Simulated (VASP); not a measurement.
# Mg32HO32 (a cell with a defect) in VASP: single point with PBEsol

Aim: the single point of Mg32HO32 (a cell with a defect) with PBEsol.

Everything below comes from runs of VASP 6.6.1. Logs are shortened: lines on timing, memory, paths and dates and some standing lists are left out, and cuts for length are marked.

## Step 1: The cell of the first run

The cell holds a defect, 65 atoms: a = 8.429 Å, b = 8.429 Å, c = 8.429 Å, α = 90.00°, β = 90.00°, γ = 90.00°.

## Step 2: Single point, PBEsol

File INCAR:

```
SYSTEM = Mg32HO32
PREC     = Accurate       ! precision mode
ENCUT    = 520            ! plane-wave cutoff, eV
EDIFF    = 1E-7           ! SCF threshold, eV
ISMEAR   = -1             ! smearing method
SIGMA    = 0.05           ! smearing width, eV
LREAL    = Auto         
LASPH    = .True.         ! aspherical terms in the spheres
NELM     = 80             ! most SCF steps
ALGO     = Normal         ! electronic algorithm
ISIF     = 2              ! what is computed and relaxed
LWAVE    = .False.        ! write WAVECAR
LCHARG   = .False.        ! write CHGCAR
GGA      = PS             ! functional
NBANDS   = 166            ! bands
NELECT   = 256.0        
ISYM     = 0
```

File KPOINTS:

```
Automatic mesh
0
Gamma
  1 1 1
  0.25 0.25 0.25
```

File POSCAR:

```
Mg32HO32
1.0
    8.4288080000      0.0000000000      0.0000000000
    0.0000000000      8.4288080000      0.0000000000
    0.0000000000      0.0000000000      8.4288080000
O Mg H
32 32 1
Direct
    0.2473830000      0.9980830000      0.9949110000
    0.2470920000      0.9969640000      0.4958440000
    0.2497630000      0.4981110000      0.9925680000
    0.2474980000      0.4967700000      0.4945330000
    0.7464470000      0.9969270000      0.9951660000
    0.7456400000      0.9962950000      0.4966790000
    0.7477750000      0.4967570000      0.9947720000
    0.7414330000      0.4965330000      0.5009220000
    0.9976940000      0.2477890000      0.9949120000
    0.9965620000      0.2475050000      0.4958560000
    0.9965450000      0.7468260000      0.9951480000
    0.9958820000      0.7460480000      0.4966700000
    0.4977220000      0.2501400000      0.9925830000
    0.4963680000      0.2479040000      0.4945450000
    0.4963710000      0.7481460000      0.9947640000
    0.4960860000      0.7418980000      0.5008330000
    0.9964980000      0.9969050000      0.2457870000
    0.9964490000      0.9968370000      0.7455260000
    0.9964740000      0.4971880000      0.2458290000
    0.0013860000      0.4972140000      0.7454980000
    0.4967860000      0.9968770000      0.2458110000
    0.4968220000      0.0017260000      0.7455030000
    0.4968230000      0.4972100000      0.2410540000
    0.4980570000      0.4984560000      0.7440790000
    0.2473890000      0.2477940000      0.2446170000
    0.2497590000      0.2501500000      0.7445900000
    0.2471100000      0.7468390000      0.2457300000
    0.2474800000      0.7481810000      0.7459260000
    0.7464480000      0.2475070000      0.2457550000
    0.7478030000      0.2478830000      0.7459460000
    0.7456410000      0.7460430000      0.2463770000
    0.7412570000      0.7416380000      0.7461020000
    0.9969230000      0.9973180000      0.9964510000
    0.9961400000      0.9965540000      0.4948670000
    0.9995240000      0.4973230000      0.9979960000
    0.9974600000      0.4969630000      0.4937050000
    0.4969370000      0.9998920000      0.9979710000
    0.4965480000      0.9978380000      0.4937060000
    0.4985620000      0.4989470000      0.0010690000
    0.2474400000      0.2478220000      0.9948910000
    0.2457740000      0.2461790000      0.4942870000
    0.2457880000      0.7483800000      0.9965210000
    0.2461380000      0.7473580000      0.4953110000
    0.7479920000      0.2461720000      0.9965410000
    0.7469440000      0.2465500000      0.4953450000
    0.7469470000      0.7473300000      0.9961520000
    0.7456570000      0.7460860000      0.4965910000
    0.2458610000      0.9973210000      0.2453760000
    0.2443470000      0.9998780000      0.7453600000
    0.2443700000      0.4973150000      0.2428440000
    0.2412600000      0.4989600000      0.7437180000
    0.7474100000      0.9965530000      0.2461530000
    0.7485510000      0.9978690000      0.7457320000
    0.7485590000      0.4969660000      0.2448710000
    0.7683030000      0.4904190000      0.7522250000
    0.9969210000      0.2462590000      0.2453810000
    0.9994990000      0.2447170000      0.7453740000
    0.9961480000      0.7478270000      0.2461420000
    0.9974900000      0.7489620000      0.7457180000
    0.4969170000      0.2447610000      0.2428530000
    0.4985600000      0.2416480000      0.7437310000
    0.4965660000      0.7489680000      0.2448670000
    0.4900340000      0.7685680000      0.7521580000
    0.4901270000      0.4905690000      0.4743660000
    0.5664310000      0.5664950000      0.6768690000
```

Potentials or basis: VASP PAW PBE potentials, release 64 (O, Mg, H).

The run is started by

```sh
> cat potpaw_PBE.64/O/POTCAR potpaw_PBE.64/Mg/POTCAR potpaw_PBE.64/H/POTCAR > POTCAR
> mpirun -np 1 vasp_std > vasp.out
```

OUTCAR:

```text
SYSTEM = Mg32HO32
   PREC = Accurate
   ENCUT = 520
   EDIFF = 1E-7
   ISMEAR = -1
   LREAL = Auto
   LASPH = .True.
   NELM = 80
   ISIF = 2
   GGA = PS
   NELECT = 256.0
   ISYM = 0

 ion  position               nearest neighbor table
   1  0.247  0.998  0.995-  49 2.10  37 2.10  42 2.10  40 2.11  33 2.11  48 2.11
   2  0.247  0.997  0.496-  41 2.10  38 2.10  49 2.10  43 2.10  48 2.11  34 2.12
   3  0.250  0.498  0.993-  39 2.10  51 2.10  35 2.11  40 2.11  42 2.11  50 2.11
   4  0.247  0.497  0.495-  64 2.05  51 2.10  36 2.11  43 2.11  41 2.11  50 2.12
   5  0.746  0.997  0.995-  44 2.10  53 2.10  37 2.10  46 2.10  33 2.11  52 2.12
   6  0.746  0.996  0.497-  53 2.10  38 2.10  47 2.11  45 2.11  34 2.11  52 2.11
[... 15 lines left out ...]
  22  0.497  0.002  0.746-  63 1.97  61 2.02  53 2.12  38 2.12  37 2.13  49 2.13
  23  0.497  0.497  0.241-  64 1.97  39 2.02  54 2.12  62 2.12  60 2.13  50 2.13
  24  0.498  0.498  0.744-  65 0.99  51 2.16  61 2.16  39 2.17  64 2.28  63 2.28  55 2.28
  25  0.247  0.248  0.245-  50 2.10  60 2.10  41 2.10  40 2.10  56 2.11  48 2.11
  26  0.250  0.250  0.745-  61 2.10  51 2.10  57 2.11  40 2.11  49 2.11  41 2.11
  27  0.247  0.747  0.246-  42 2.10  62 2.10  50 2.10  43 2.10  48 2.11  58 2.12
  28  0.247  0.748  0.746-  63 2.05  51 2.10  59 2.11  42 2.11  43 2.11  49 2.12
  29  0.746  0.248  0.246-  44 2.10  54 2.10  60 2.10  45 2.10  56 2.11  52 2.12
  30  0.748  0.248  0.746-  55 2.05  61 2.10  53 2.11  44 2.11  45 2.11  57 2.12
  31  0.746  0.746  0.246-  62 2.10  54 2.10  47 2.11  46 2.11  58 2.11  52 2.11
  32  0.741  0.742  0.746-  47 2.10  46 2.11  63 2.13  55 2.13  53 2.16  59 2.16
  33  0.997  0.997  0.996-  17 2.10   1 2.11   9 2.11   5 2.11  11 2.11  18 2.12  44 2.97  42 2.97
                            48 2.97  56 2.97  57 2.97  49 2.97  59 2.97  53 2.97  58 2.98  52 2.98
  34  0.996  0.997  0.495-  17 2.10   6 2.11  12 2.11  18 2.11  10 2.12   2 2.12  52 2.96  58 2.96
                            59 2.97  53 2.97  57 2.97  49 2.97  56 2.98  45 2.98  43 2.98  48 2.98
  35  1.000  0.497  0.998-  19 2.09  11 2.10   9 2.10   3 2.11   7 2.12  20 2.13  55 2.84  50 2.92
                            51 2.96  42 2.96  40 2.96  54 2.97  56 2.97  58 2.97  46 3.00  44 3.00
  36  0.997  0.497  0.494-  19 2.09  12 2.10  10 2.10   4 2.11  20 2.12   8 2.16  55 2.91  51 2.94
                            54 2.97  50 2.97  58 2.97  56 2.97  43 2.97  41 2.97  45 2.99  47 2.99
  37  0.497  1.000  0.998-  21 2.09   5 2.10   1 2.10  13 2.11  15 2.12  22 2.13  63 2.85  60 2.92
[... 40 lines left out ...]
                            51 2.96  41 2.96  40 2.97  53 2.97  33 2.97  34 2.97  45 3.00  44 3.00
  58  0.996  0.748  0.246-  17 2.10  31 2.11  12 2.11  19 2.11  27 2.12  11 2.12  34 2.96  52 2.96
                            36 2.97  54 2.97  35 2.97  50 2.97  43 2.98  33 2.98  46 2.98  48 2.98
  59  0.997  0.749  0.746-  18 2.09  12 2.10  11 2.10  28 2.11  20 2.12  32 2.16  55 2.91  51 2.94
                            49 2.97  53 2.97  34 2.97  43 2.97  33 2.97  42 2.97  46 2.99  47 2.99
  60  0.497  0.245  0.243-  21 2.09  25 2.10  29 2.10  13 2.11  14 2.12  23 2.13  64 2.85  37 2.92
                            39 2.96  44 2.96  40 2.96  38 2.97  48 2.97  52 2.97  45 3.00  41 3.00
  61  0.499  0.242  0.744-  22 2.02  26 2.10  13 2.10  14 2.10  30 2.10  24 2.16  53 2.94  38 2.94
                            49 2.96  37 2.96  45 2.96  41 2.99  44 2.99  40 2.99  51 3.07  39 3.07
  62  0.497  0.749  0.245-  21 2.09  31 2.10  27 2.10  15 2.11  23 2.12  16 2.16  64 2.91  39 2.94
                            38 2.97  37 2.97  52 2.97  48 2.97  46 2.97  42 2.97  47 2.99  43 2.99
  63  0.490  0.769  0.752-  65 1.93  22 1.97  28 2.05  15 2.05  32 2.13  16 2.13  24 2.28  49 2.84
                            37 2.85  38 2.91  53 2.91  42 2.92  43 2.99  46 2.99  47 3.05  51 3.09
[... 234 lines left out ...]
   IVDW    =     0    specifies the selected vdW correction
   LEPSILON=     F    determine dielectric tensor
   LRPA    =     F    only Hartree local field effects (RPA)
 non-spin polarized calculation
  energy-cutoff  :      520.00
  volume of cell :      598.82
 maximum number of plane-waves:     16125
 NGX is ok and might be reduce to    64
   NGX = 31   NGY = 31   NGZ = 31

 number of electron     256.0000040 magnetization

 Free energy of the ion-electron system (eV)
  ---------------------------------------------------
  ext. energy  EPLUGINS =         0.00000000
  ---------------------------------------------------
  free energy    TOTEN  =      -407.44784443 eV

  energy without entropy =     -407.44784443  energy(sigma->0) =     -407.44784443

 E-fermi :   4.2627     XC(G=0): -11.2967

 val. band max:        2.9833042329   @ k =   0.2500   0.2500   0.2500
 cond. band min:       8.4759183475   @ k =   0.2500  -0.2500   0.2500
 fundamental gap:      5.4926141146
 Fermi energy:         4.2627349781

 k-point     1 :       0.2500    0.2500    0.2500
  band No.  band energies     occupation
      1     -16.5885      2.00000
      2     -13.8851      2.00000
      3     -13.5653      2.00000
      4     -13.5599      2.00000
      5     -13.4444      2.00000
      6     -13.2418      2.00000
[... 561 lines left out ...]
    139      11.5244      0.00000
    140      11.7896      0.00000
 [bands above 140 left out]

------------------------ aborting loop because EDIFF is reached ----------------------------------------

  FORCE on cell =-STRESS in cart. coord.  units (eV):
  Direction    XX          YY          ZZ          XY          YZ          ZX
  --------------------------------------------------------------------------------------
  -------------------------------------------------------------------------------------
  Total       -5.2507767     -5.2912351     -5.2846631     -1.8440057      1.7716473      1.7891675
  in kB      -14.0486842    -14.1569323    -14.1393487     -4.9337185      4.7401204      4.7869964
  external PRESSURE =     -14.1149884 kB  Pullay stress =       0.0000000 kB

 VOLUME and BASIS-vectors are now :
 -----------------------------------------------------------------------------
  energy-cutoff  :      520.00
  volume of cell :      598.82
      direct lattice vectors                 reciprocal lattice vectors
     8.428808000  0.000000000  0.000000000     0.118640738  0.000000000  0.000000000
     0.000000000  8.428808000  0.000000000     0.000000000  0.118640738  0.000000000
     0.000000000  0.000000000  8.428808000     0.000000000  0.000000000  0.118640738

 POSITION                                       TOTAL-FORCE (eV/Angst)
 -----------------------------------------------------------------------------------
      2.08514      8.41265      8.38591        -0.001379     -0.001421     -0.000513
      2.08269      8.40322      4.17937         0.003785     -0.002377      0.000042
      2.10520      4.19848      8.36617        -0.000506     -0.000373     -0.000877
      2.08611      4.18718      4.16832         0.003519      0.003033      0.003248
      6.29166      8.40291      8.38806         0.001735      0.000755     -0.000785
      6.28486      8.39758      4.18641        -0.000314     -0.000447      0.002999
[... 57 lines left out ...]
      4.13119      4.13491      3.99834        -0.004393     -0.004234     -0.012078
      4.77434      4.77488      5.70520         0.086337      0.090292     -0.102655
 -----------------------------------------------------------------------------------
    total drift:                                0.040109      0.049480      0.085297

  FREE ENERGIE OF THE ION-ELECTRON SYSTEM (eV)
  ---------------------------------------------------
  free  energy   TOTEN  =      -407.4478444334 eV

  energy  without entropy=     -407.4478444333  energy(sigma->0) =     -407.44784443
```

Run time: 27 min. Hardware: 1 thread of Intel Xeon 8259CL, shared host; peak memory 0.72 GiB.

What came out:

```
Free energy   : -407.4478 eV
Largest force : 0.162 eV/Å
```

Forces in eV/Å, atoms in the order of the input:
```
O   -0.001 -0.001 -0.001
O    0.004 -0.002  0.000
O   -0.001  0.000 -0.001
O    0.004  0.003  0.003
O    0.002  0.001 -0.001
O    0.000  0.000  0.003
O   -0.002  0.001 -0.001
O   -0.009 -0.002  0.004
O   -0.003 -0.002 -0.001
O   -0.003  0.003  0.000
O    0.000  0.003  0.000
O   -0.001  0.000  0.003
O    0.001  0.000 -0.001
O    0.003  0.003  0.003
O    0.001 -0.001 -0.002
O   -0.001 -0.009  0.007
O    0.001  0.002  0.000
O    0.000  0.002 -0.001
O   -0.001  0.003  0.002
O    0.001 -0.002 -0.002
O    0.002 -0.001  0.002
O   -0.001  0.001 -0.003
O    0.002  0.003 -0.005
O   -0.091 -0.091  0.098
O   -0.002 -0.002  0.000
O   -0.002  0.000 -0.006
O    0.002  0.001  0.002
O    0.003 -0.004 -0.003
O    0.002  0.002  0.002
O   -0.006  0.003 -0.001
O    0.000 -0.001  0.006
O   -0.004 -0.006  0.002
Mg   0.001  0.000 -0.001
Mg   0.001  0.001  0.001
Mg   0.001  0.001 -0.004
Mg   0.005  0.000  0.003
Mg   0.001 -0.001 -0.004
Mg   0.000  0.006  0.003
Mg  -0.003 -0.004 -0.002
Mg   0.000  0.000  0.001
Mg   0.001  0.000  0.001
Mg   0.001  0.000  0.000
Mg  -0.005  0.001  0.000
Mg   0.000  0.000  0.000
Mg   0.002 -0.006  0.000
Mg   0.000  0.001  0.003
Mg   0.009  0.006 -0.006
Mg   0.000  0.001 -0.001
Mg   0.004  0.002  0.002
Mg   0.006  0.000 -0.001
Mg  -0.003 -0.006  0.006
Mg   0.002  0.001 -0.002
Mg  -0.002  0.003  0.001
Mg  -0.004 -0.001 -0.005
Mg   0.009 -0.008  0.003
Mg   0.002 -0.001  0.000
Mg   0.003  0.005  0.001
Mg   0.002  0.000 -0.001
Mg   0.003 -0.003  0.001
Mg   0.000  0.006 -0.001
Mg  -0.004 -0.003  0.006
Mg  -0.001 -0.005 -0.006
Mg  -0.008  0.010  0.003
Mg  -0.004 -0.004 -0.012
H    0.086  0.090 -0.103
```

Levels at points of the mesh, in eV from the Fermi level:
```
           k point  band 124  band 125  band 126  band 127  band 128  band 129  band 130  band 131  band 132  band 133
(0.25, 0.25, 0.25)     -1.59     -1.58     -1.58     -1.30     -1.28      4.21      5.41      5.94      5.95      6.24
```

Caveat: the cell carries a net charge on a neutralising background, which shifts energy and pressure; the cell is charged against a uniform background, so pressure and absolute levels hang on convention; the PAW data sets were made with another functional, which shifts forces and pressure a little.
